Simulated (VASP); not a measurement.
The system is Sn3P4.

```
Sn P
1.0
     3.42794   -1.97924    0.00000
     3.42794    1.97924    0.00000
    -0.05592    0.00000   12.42064
Sn P
3 4
Direct
  0.00000 0.00000 0.50000
  0.99817 0.99817 0.24408
  0.00183 0.00183 0.75592
  0.66375 0.66375 0.13479
  0.66797 0.66797 0.62528
  0.33625 0.33625 0.86521
  0.33203 0.33203 0.37472
```

The cell was built by a generator and needn't be a form met in nature.

| Property | Result |
| --- | --- |
| Program | VASP 6.6.1 |
| Task | relaxation of cell and atoms |
| Functional | PBE |
| Potentials or basis | VASP PAW PBE potentials, release 64 (Sn_d, P) |
| Cutoff | 520 eV |
| k mesh | 4 × 4 × 2 |
| Occupations | gaussian, width 0.15 eV |
| Spin | no spin polarisation |

At the start: pressure 1.5 GPa; volume 24.08 Å³/atom.

Where does the relaxation end?

Over 7 steps the energy falls by 85.6 meV/atom and the volume is 24.64 Å³/atom (+2.3 %); space group C2/m (No. 12, to 0.05 Å).

Step by step:
| step | energy change (eV) | largest force (eV/Å) | pressure (GPa) | volume (Å³) |
| --- | --- | --- | --- | --- |
| 1 | 0.0000 | 1.7825 | 1.49 | 168.54 |
| 2 | -0.4153 | 0.7222 | -0.70 | 173.94 |
| 3 | -0.5305 | 0.2236 | -1.94 | 179.73 |
| 4 | -0.5541 | 0.5037 | 1.48 | 171.46 |
| 5 | -0.5717 | 0.2982 | -0.08 | 174.61 |
| 6 | -0.5865 | 0.2171 | 0.04 | 173.85 |
| 7 | -0.5990 | 0.0500 | -0.18 | 172.47 |

Final structure:
```
CELL_PARAMETERS angstrom
3.30895 -1.91170 -0.00174
3.30895 1.91170 -0.00174
-0.06014 0.00000 13.63268
ATOMIC_POSITIONS crystal
Sn 0.00000 0.00000 0.50000
Sn 0.99820 0.99820 0.23070
Sn 0.00180 0.00180 0.76930
P 0.66362 0.66362 0.13409
P 0.66772 0.66772 0.62093
P 0.33638 0.33638 0.86591
P 0.33228 0.33228 0.37907
```

Caveat: the k mesh is coarse (spacing up to 0.46 Å⁻¹), so the values aren't converged; this functional lacks dispersion, which binds the layers, so the pressure and a relaxed spacing across them are unreliable; the relaxation stopped at a loose force limit of 0.08 eV/Å, so its end isn't a converged minimum.

Timing: the PBE cell relaxation behind this (7 atoms in its input) needed 2.7 min of wall time on one MPI rank of AMD EPYC 9R14 (Zen 4). Command: `mpirun -np 1 vasp_std > vasp.out`. The host was shared, so the time is rough.
